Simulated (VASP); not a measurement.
Output of a VASP run:

OSZICAR:
```
       N       E                     dE             d eps       ncg     rms          rms(c)
DAV:   1     0.831946072506E+03    0.83195E+03   -0.31617E+04  3872   0.315E+03
DAV:   2     0.126055063472E+03   -0.70589E+03   -0.67806E+03  3080   0.906E+02
DAV:   3    -0.256503837310E+02   -0.15171E+03   -0.14519E+03  3592   0.215E+02
DAV:   4    -0.370036908434E+02   -0.11353E+02   -0.11214E+02  3672   0.664E+01
DAV:   5    -0.373316063438E+02   -0.32792E+00   -0.32737E+00  3584   0.120E+01    0.687E+00
DAV:   6    -0.370191864899E+02    0.31242E+00   -0.58027E-01  4288   0.479E+00    0.422E+00
DAV:   7    -0.369882054319E+02    0.30981E-01   -0.26165E-01  4048   0.216E+00    0.846E-01
DAV:   8    -0.369831222475E+02    0.50832E-02   -0.33659E-02  4112   0.143E+00    0.207E-01
DAV:   9    -0.369832758517E+02   -0.15360E-03   -0.32669E-03  3624   0.361E-01    0.746E-02
DAV:  10    -0.369832911248E+02   -0.15273E-04   -0.23991E-04  3680   0.834E-02    0.303E-02
DAV:  11    -0.369832995016E+02   -0.83768E-05   -0.33018E-05  4192   0.425E-02    0.880E-03
DAV:  12    -0.369832966903E+02    0.28113E-05   -0.10530E-05  4056   0.206E-02    0.326E-03
DAV:  13    -0.369832966470E+02    0.43294E-07   -0.11349E-06  3240   0.709E-03    0.824E-04
DAV:  14    -0.369832966398E+02    0.71996E-08   -0.10848E-07  2272   0.179E-03
   1 F= -.36983297E+02 E0= -.36983297E+02  d E =0.000000E+00
```

### OUTCAR
```
------------------------ aborting loop because EDIFF is reached ----------------------------------------
  FORCE on cell =-STRESS in cart. coord.  units (eV):
  Direction    XX          YY          ZZ          XY          YZ          ZX
  --------------------------------------------------------------------------------------
  Total        0.0205210     -0.2541280      0.1691079      0.0000000      0.0000000      0.0000000
  in kB        0.1869510     -2.3151620      1.5406099      0.0000000      0.0000000      0.0000000
  external PRESSURE =      -0.1958671 kB  Pullay stress =       0.0000000 kB
  volume of cell :      175.87
      direct lattice vectors                 reciprocal lattice vectors
    10.762510913  0.000000000  0.000000000     0.092915121  0.000000000  0.000000000
     0.000000000  3.879911857  0.000000000     0.000000000  0.257737814  0.000000000
     0.000000000  0.000000000  4.211591913     0.000000000  0.000000000  0.237439909
  FREE ENERGIE OF THE ION-ELECTRON SYSTEM (eV)
  ---------------------------------------------------
  free  energy   TOTEN  =       -36.9832966398 eV

  energy  without entropy=      -36.9832966398  energy(sigma->0) =      -36.98329664

 total charge

# of ion       s       p       d       tot
------------------------------------------
    1        1.310   0.804  10.029  12.143
    2        1.310   0.804  10.029  12.143
    3        1.310   0.804  10.029  12.143
    4        1.310   0.804  10.029  12.143
    5        1.477   2.302   0.038   3.816
    6        1.477   2.302   0.038   3.816
    7        1.477   2.302   0.038   3.816
    8        1.477   2.302   0.038   3.816
--------------------------------------------------
tot         11.150  12.421  40.267  63.838

 Electric field gradients after diagonalization (V/A^2)
 (convention: |V_zz| > |V_xx| > |V_yy|)
----------------------------------------------------------------------
 ion       V_xx      V_yy      V_zz     asymmetry (V_yy - V_xx)/ V_zz
----------------------------------------------------------------------
   1      33.835    19.709   -53.544       0.264
   2      33.835    19.709   -53.544       0.264
   3      33.835    19.709   -53.544       0.264
   4      33.835    19.709   -53.544       0.264
   5      41.021    32.925   -73.946       0.109
   6      41.021    32.925   -73.946       0.109
   7      41.021    32.925   -73.946       0.109
   8      41.021    32.925   -73.946       0.109
```
(Selected blocks of OUTCAR.)

File POSCAR:
```
GeSe
1
   10.7625109134     0.0000000000     0.0000000000
    0.0000000000     3.8799118567     0.0000000000
    0.0000000000     0.0000000000     4.2115919127
Ge Se
4 4
Direct
  0.1210624760   0.2500000000   0.1000404626
  0.8789375240   0.7500000000   0.8999595374
  0.3789375240   0.7500000000   0.6000404626
  0.6210624760   0.2500000000   0.3999595374
  0.8558647660   0.2500000000   0.4956261746
  0.1441352340   0.7500000000   0.5043738254
  0.6441352340   0.7500000000   0.9956261746
  0.3558647660   0.2500000000   0.0043738254
```

**Question.** Reconstruct the remaining input files.

**Answer.** Several could match; the one computed here: the input of the run itself, PBEsol GGA, plane waves, VASP's PBE PAW potentials (set 64).

**INCAR**
```
SYSTEM = GeSe
PREC = Accurate
ENCUT = 400
EDIFF = 1E-7
NELM = 100
ALGO = Normal
LREAL = .FALSE.
LASPH = .TRUE.
ISMEAR = -5
GGA = PS
LMAXMIX = 4
LWAVE = .FALSE.
LCHARG = .TRUE.
LORBIT = 11
NEDOS = 601
ISIF = 2
LEFG = .TRUE.
```

### KPOINTS
```
Automatic mesh
0
Gamma
3 7 6
0 0 0
```

POTCAR, in this order: Ge_d Se (PBE.64 set). Program: vasp_std.

Without a dispersion term in the relaxation, distances and binding between the weakly bound layers, chains or molecules are unreliable, and so is what depends on them.

The structure comes from a computed database's GeSe entry (Pnma); how it stands against other phases isn't given here. It was relaxed first, which changed the volume by -12 %.
